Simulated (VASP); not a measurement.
AlRh, 12 atoms in the cell. The cell holds a slab with vacuum, 12 atoms: a = 2.943 Å, b = 4.162 Å, c = 24.405 Å, α = 90.00°, β = 90.00°, γ = 90.00°. The cell was built by a generator and needn't be a form met in nature.

```yaml
Program: VASP 6.6.1
Task: relaxation of the atoms
Functional: PBEsol
Dispersion: D3(BJ)
Potentials_or_basis: VASP PAW PBE potentials, release 64 (Rh_pv, Al)
Cutoff: 520 eV
k_mesh: 13 × 9 × 1
Occupations: methfessel-paxton, width 0.1 eV
Spin: no spin polarisation
Dipole_correction: yes
Further_INCAR_settings: ALGO = Fast; EDIFF = 1e-06; IBRION = 2; EDIFFG = -0.01; NSW = 90
```

Potentials or basis: VASP PAW PBE potentials, release 64 (Rh_pv, Al).

Launch:

```console
$ cat potpaw_PBE.64/Rh_pv/POTCAR potpaw_PBE.64/Al/POTCAR > POTCAR
$ mpirun -np 4 vasp_std > vasp.out
```

Hardware: 4 MPI ranks on Intel(R) Xeon(R) Platinum 8488C (Sapphire Rapids) (shared host).

**Question.** Estimate the wall time of this run.

**Answer.** Run time: 21 min on 4 MPI ranks on Intel(R) Xeon(R) Platinum 8488C (Sapphire Rapids), with other jobs on the host, peak memory 0.72 GiB a rank. Counts: scf iterations 122, k points 35, ion steps 15.
